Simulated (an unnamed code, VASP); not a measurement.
# P (blue phosphorene bilayer, AB) in two plane-wave programs

Aim: how closely do two programs agree when they are given the same cell, functional and k mesh? Of the first pair: The structure shown is the start of the unnamed-code relaxation below; VASP solves that cell, so the two are compared at the walk's first step.

Program: the unnamed code. Level of theory: plane waves, with VASP 6.6.1 beside it; PBE with D3(BJ). Results are calculated unless marked as measured.

## 1. Starting point

The cell holds 4 atoms: 4 P. Its edges and angles: a = 3.280 Å, b = 3.280 Å, c = 35.160 Å, α = 90.0°, β = 90.0°, γ = 120.0°. Vacuum lies along c. The height across the vacuum is the one that the program set for its solve, not the one typed.

## 2. The unnamed code: relaxation, PBE with D3(BJ)

The unnamed code runs on its default PAW (the set named soft_2) files.

The two programs are compared at the cell with which this relaxation starts, whose forces are those of its first step.

input.yaml

```yaml
crystal:
  lattice:
    - [3.28, 0.0, 0.0]
    - [-1.64, 2.8405633244, 0.0]
    - [0.0, 0.0, 23.68]
  atoms:
    - { symbol: P, position: [0.6666666667, 0.3333333333, 0.3800675676] }
    - { symbol: P, position: [0.3333333333, 0.6666666667, 0.4324324324] }
    - { symbol: P, position: [0.0, 0.0, 0.5675675676] }
    - { symbol: P, position: [0.6666666667, 0.3333333333, 0.6199324324] }
  periodic: [true, true, false]
kpoints:
  mp_grid: { grid: [12, 12, 1] }
hamiltonian:
  xc: pbe
  dispersion: d3bj
scf:
  occupations: { method: fermi_dirac, width: 0.05 }
  convergence: { dr2_threshold: 1.0e-09 }
relax:
  f_tol: 0.004
  max_steps: 90
  cell: {}
output:
  write_potential: true
  write_density: true
  volumetric_format: npy
```

On the command line:

```sh
> dft run input.yaml --threads 2 --pin off --max-ram 3072MiB --backend cpu --events-out ev --progress --plain --runs-dir out
```

Numbers of over 12 decimals in the logs are rounded to 6 here.

The log of the run:

```text
Warning: crystal.periodic: the lattice vector that does not repeat stood 0.000° off the slab's normal, 23.680 Å along it as the deck builds it. The run solves the slab on a vector along the normal, 35.160 Å long, with every atom where it was (on the deck's vector they left 18.00 Å outside them, and the widest stretch free of ions among them is 3.20 Å). A fractional position that the run reports is one of the run's ce [...]
Warning: relax.cell: scf.convergence.dr2_threshold = 1e-9 eV is looser than the 1.62692628103e-10 eV advised for a relaxation that steers and ends on the stress (1e-10 eV for each atom of the cell: 4, times the square of relax.cell.stress_2d_tol = 0.05 N/m over 15.7 Å (the atoms' height at the walk's start and 5 Å past either face), 3.189e-2 GPa, over a crystal's default 0.05). What an SCF threshold leaves in a stress goes as its square root, and in the free energy as the threshold itself, and one threshold admits the most on a small cell: [figures from the program's tests cut] Set scf.convergence.dr2_threshold to 1.62692628103e-10 eV or tighter. [rest of the remark cut]
crystal.periodic: the lattice vector that does not repeat stood 0.000° off the slab's normal, 23.680 Å along it as the deck builds it. The run solves the slab on a vector along the normal, 35.160 Å long, with every atom where it was (on the deck's vector they left 18.00 Å outside them, and the widest stretch free of ions among them is 3.20 Å). A fractional position that the run reports is one of the run's cell, which [...]
Engine: dft, x86_64-unknown-linux-gnu
Pseudopotentials: kind: paw
Pseudopotential: P, paw, valence charge 5, recommended cutoff 420 eV (normal), P.paw
Functional definition: PBE
  parameter kappa = 0.804
  parameter beta = 0.066725
  exchange = pbe_x(kappa = kappa, mu = beta*pi^2/3)
  correlation = pbe_c(beta = beta)
Crystal: 4 atoms, lattice volume = 327.587 Å³
Basis set: ecut = 420 eV, 6537 PW (Γ), exchange–correlation on 48×48×480 points (8 copies of the dense FFT grid, shifted against one another)
Bands: 14, of which v1, the nominal top of the filled ones, is band 10 counted from 1 (9 counted from 0)
Symmetry: 12 space group operations
Space group: P-3m1 (ITA 164), of the structure as read, at distance tolerance 6.9e-5 Å
k-points: 19 of 144
[...]
SCF iter   6: F=—  HF=-3023.643066 eV  |F-HF|=—  |Δ(HF+E_count)|=   1.51e-5  Δρ=2.65e-6  dr2=1.40e-7  ethr=7.48e-9  ⟨swp⟩=2.6  Hψ=368  notcnv=0
SCF iter   7: F=-3023.643066 eV  HF=-3023.643066 eV  |F-HF|=1.96e-10  |Δ(HF+E_count)|=   7.20e-9  Δρ=3.22e-7  dr2=3.06e-10  ethr=5.00e-12  ⟨swp⟩=11.6  Hψ=2723  notcnv=0
SCF 3 converged in 7 iterations: F = -3023.643066 eV  dr2 = 3.06e-10
relax step   3: F+E_penalty+E_count = -3023.64306556 eV  Δ(F+E_penalty+E_count) = -4.207e-4 eV  max|allowed force component| = 9.988e-2 eV/Å  Δτ_max = 0.0220 Å  P = +0.310 N/m  Ω = 322.334 Å³  energy of the carried Pulay correction = +1.654e-4 eV  fix = [c, alpha, beta]  reactions: c +0.000 N/m  (7 SCF iters, accepted)
[...]
relax step   4: F+E_penalty+E_count = -3023.64374556 eV  Δ(F+E_penalty+E_count) = -6.800e-4 eV  max|allowed force component| = 6.193e-3 eV/Å  Δτ_max = 0.0031 Å  P = +0.018 N/m  Ω = 322.923 Å³  energy of the carried Pulay correction = +1.467e-4 eV  fix = [c, alpha, beta]  reactions: c +0.000 N/m  (6 SCF iters, accepted)
[...]
relax step   5: F+E_penalty+E_count = -3023.64374353 eV  Δ(F+E_penalty+E_count) = +2.031e-6 eV  max|allowed force component| = 2.735e-3 eV/Å  Δτ_max = 0.0058 Å  P = -0.024 N/m  Ω = 323.061 Å³  energy of the carried Pulay correction = +1.424e-4 eV  fix = [c, alpha, beta]  reactions: c -0.000 N/m  (7 SCF iters, accepted)
[...]
relax step   6: F+E_penalty+E_count = -3023.64362312 eV  Δ(F+E_penalty+E_count) = +1.204e-4 eV  max|allowed force component| = 2.767e-3 eV/Å  Δτ_max = 0.0000 Å  P = -0.028 N/m  Ω = 323.061 Å³  fix = [c, alpha, beta]  reactions: c -0.000 N/m  stress off target by 2.77e-2 N/m on what of the cell is left free  SCF on the basis re-selected at this cell (its energy is not comparable with the rows above)  (3 SCF iters)
basis re-selected at this cell: Δ(F+E_penalty+E_count) = +1.204e-4 eV, ΔP = -0.004 N/m vs the last step (what re-selecting the basis moved, of the pressure what is left beyond the Pulay correction that the steps carried, after the strain that the cell walked since its last selection, with what the two solves' SCF thresholds leave and, on support functions, any second-order correction that the steps lacked; it is no m [...]
SCF converged after 3 iterations
Free energy (F): -3023.643623 eV
Harris-Foulkes:  -3023.643623 eV  (|F-HF|=8.31e-10)
Internal energy: -3023.643622 eV  (E = F + TS)
E sigma→0 (E₀):  -3023.643622 eV
Entropy (-TS):   -0.000001 eV (-0.000 meV/atom)
Fermi energy:    -5.007341 eV
--- Per-component energies (eV) ---
  E_band       = -228.474668
  E_kinetic    = 278.826962
  E_local      = -23899.138801  (includes V_loc(G=0)·N_el)
  E_nonlocal   = 136.134694
  E_hartree    = 11763.358373
  E_xc         = -244.343277
  E_vxc        = -240.835243  (∫ρ·V_xc dr)
  E_paw        = -2277.388203  (= ΣΔE_a)
  E_vpaw       = -30.180142  (= ΣTr[D̂ρ^β])
  E_aug_tail   = 0.000013  (compensation charges beyond the density's cutoff)
  E_ewald      = 11219.967002
  E_disp       = -1.060384  (pairwise vdW)
  E_smearing   = -0.000001  (= −TS)
  E_closure    = 0.000000  (closes the sum)
  Σ components = -3023.643623   (vs F -3023.643623, Δ=0.00e0)
--- Forces (eV/Å), atoms counted from 1 ---
  atom   1  P      0.00000000    -0.00000000    -0.00157983
  atom   2  P     -0.00000000     0.00000000     0.00276671
  atom   3  P      0.00000000    -0.00000000    -0.00276671
  atom   4  P     -0.00000000     0.00000000     0.00157983
  max |Σ_I F_I| component: 3.70e-17 eV/Å
--- 2D stress c σ (N/m, compression-positive) ---
       -0.027657      -0.000000       0.000000
       -0.000000      -0.027657       0.000000
        0.000000       0.000000      -0.000000
  P = ½ c Tr σ = -0.0277 N/m
--- Band table (eV; the first three rows and the last of 19) ---
  k-point 0: bands = [... 6 lower, -6.2523, -6.2486, -6.2486, -5.7796, -2.2649, -2.2649, -2.2569, -2.1738]
  k-point 1: bands = [... 6 lower, -7.1042, -6.5175, -6.4946, -5.7276, -2.5699, -2.4763, -1.9436, -1.8418]
  k-point 2: bands = [... 6 lower, -7.0730, -7.0380, -7.0005, -5.6477, -3.2245, -3.1719, -1.3155, -1.1763]
  k-point 18: bands = [... 6 lower, -8.0338, -8.0044, -8.0044, -7.8417, -4.0570, -4.0570, -1.3458, -0.6602]
  the weakly bound empty levels are not read free of the cell's end (no_gap_told)
--- Relaxed structure (5 steps of the walk, 5 accepted, 1 SCFs on fresh bases) ---
  F+E_penalty+E_count = -3023.64362312 eV   max|allowed force component| = 2.767e-3 eV/Å   (the final SCF, on the basis selected at the relaxed cell)
  cell:  # Å, volume = 323.0611 Å³
    - [3.257261, 0, 0]
    - [-1.628631, 2.820871, 0]
    - [0, 0, 35.159999996928]
  atoms:
    - { symbol: P, position: [0.666667, 0.333333, 0.253932] }
    - { symbol: P, position: [0.333333, 0.666667, 0.289281] }
    - { symbol: P, position: [-1.2721305491573665e-17, -3.700743415363339e-17, 0.384212] }
    - { symbol: P, position: [0.666667, 0.333333, 0.419561] }
```

Run time: 34 s. Hardware: 2 threads of Intel Xeon 6975P-C (Granite Rapids), shared host.

## 3. VASP: single point, PBE with D3(BJ), start cell, pair 1

The same cell, functional, mesh and smearing now go to VASP, with its own data sets.

Lines of VASP's logs that name or quote its potential files are left out.

INCAR

```
SYSTEM = P
PREC = Accurate
ENCUT = 400
EDIFF = 1E-06
NELM = 120
ISMEAR = -1
SIGMA = 0.05
LREAL = .FALSE.
ALGO = Normal
GGA = PE
IVDW = 12
NBANDS = 16
LORBIT = 11
LWAVE = .FALSE.
LCHARG = .FALSE.
ISIF = 2
LDIPOL = .TRUE.
IDIPOL = 3
DIPOL = 0.5 0.5 0.337
LVHAR = .TRUE.
LASPH = .TRUE.
GGA_COMPAT = .FALSE.
EFERMI = MIDGAP
NELMDL = -8
```

POSCAR

```
P
1.0
    3.2800000000      0.0000000000      0.0000000000
   -1.6400000000      2.8405630000      0.0000000000
    0.0000000000      0.0000000000     35.1600000000
P
4
Direct
    0.6666666080      0.3333332160      0.2559726962
    0.3333332747      0.6666665493      0.2912400455
    0.9999999413      0.9999998827      0.3822525597
    0.6666666080      0.3333332160      0.4175199090
```

KPOINTS

```
Automatic mesh
0
Gamma
12 12 1
0 0 0
```

The projector-augmented-wave data sets are P (PBE family, release 64).

On the command line:

```sh
> mpirun -np 1 vasp_std
```

The log of the run:

```text
[banner, memory and clock lines left out]
running    1 mpi-ranks, on    1 nodes
 distrk:  each k-point on    1 cores,    1 groups
 distr:  one band on    1 cores,    1 groups

 POSCAR found type information on POSCAR P
 POSCAR found :  1 types and       4 ions
 LDA part: xc-table for (Slater+PW92), standard interpolation
 POSCAR, INCAR and KPOINTS ok, starting setup
 FFT: planning ... GRIDC
 FFT: planning ... GRID_SOFT
 FFT: planning ... GRID
 WAVECAR not read
 entering main loop
       N       E                     dE             d eps       ncg     rms          rms(c)
DAV:   1     0.123797293875E+03    0.12380E+03   -0.55580E+03   608   0.707E+02
DAV:   2    -0.821790579657E+01   -0.13202E+03   -0.12385E+03   920   0.147E+02
DAV:   3    -0.213003128605E+02   -0.13082E+02   -0.13005E+02   816   0.573E+01
DAV:   4    -0.215619895678E+02   -0.26168E+00   -0.26099E+00   920   0.101E+01
DAV:   5    -0.215687522412E+02   -0.67627E-02   -0.67603E-02   872   0.144E+00
DAV:   6    -0.215689687152E+02   -0.21647E-03   -0.21646E-03   944   0.246E-01
DAV:   7    -0.215689749311E+02   -0.62159E-05   -0.62158E-05   888   0.338E-02
DAV:   8    -0.215689752611E+02   -0.32996E-06   -0.33004E-06   776   0.643E-03    0.986E+00
DAV:   9    -0.214413628932E+02    0.12761E+00   -0.75073E-02   776   0.145E+00    0.584E+00
DAV:  10    -0.213886897308E+02    0.52673E-01   -0.14479E-01   808   0.205E+00    0.290E-01
DAV:  11    -0.213894188391E+02   -0.72911E-03   -0.13012E-02   744   0.684E-01    0.144E-01
DAV:  12    -0.213895000939E+02   -0.81255E-04   -0.49364E-04  1024   0.131E-01    0.104E-01
DAV:  13    -0.213895594001E+02   -0.59306E-04   -0.23682E-04   728   0.831E-02    0.704E-02
DAV:  14    -0.213895763379E+02   -0.16938E-04   -0.39709E-05   824   0.401E-02    0.149E-02
DAV:  15    -0.213895943888E+02   -0.18051E-04   -0.20287E-06   672   0.779E-03    0.813E-03
DAV:  16    -0.213896385404E+02   -0.44152E-04   -0.14926E-05   696   0.167E-02    0.809E-03
DAV:  17    -0.213896527684E+02   -0.14228E-04   -0.88232E-07   664   0.417E-03    0.229E-03
DAV:  18    -0.213896806263E+02   -0.27858E-04   -0.43757E-06   616   0.602E-03    0.593E-03
DAV:  19    -0.213896845891E+02   -0.39628E-05   -0.24149E-07   632   0.196E-03    0.175E-03
DAV:  20    -0.213896883360E+02   -0.37469E-05   -0.50565E-08   512   0.946E-04    0.727E-04
DAV:  21    -0.213896949181E+02   -0.65821E-05   -0.13555E-07   568   0.112E-03    0.563E-04
DAV:  22    -0.213896977055E+02   -0.27874E-05   -0.40818E-08   528   0.675E-04    0.412E-04
DAV:  23    -0.213896985454E+02   -0.83988E-06   -0.21113E-08   520   0.378E-04
   1 F= -.22456253E+02 E0= -.22456250E+02  d E =-.501794E-05
```

(Part 1 of 2 ends here.)

[Lines on the potential files, build, host, timing and source positions are cut from VASP's logs without a mark.]

[Logs are printed without paths, hosts, clocks, repeated set-up lines and the standing remarks that a program may print on its own settings, such as how far it seeks lower states.]

[Hosts, paths, dates, database ids (printed as entryN), source tags and the programs' standing remarks are cut or masked in the printed files.]

[VASP runs that did not converge can be left out without a line of their own.]
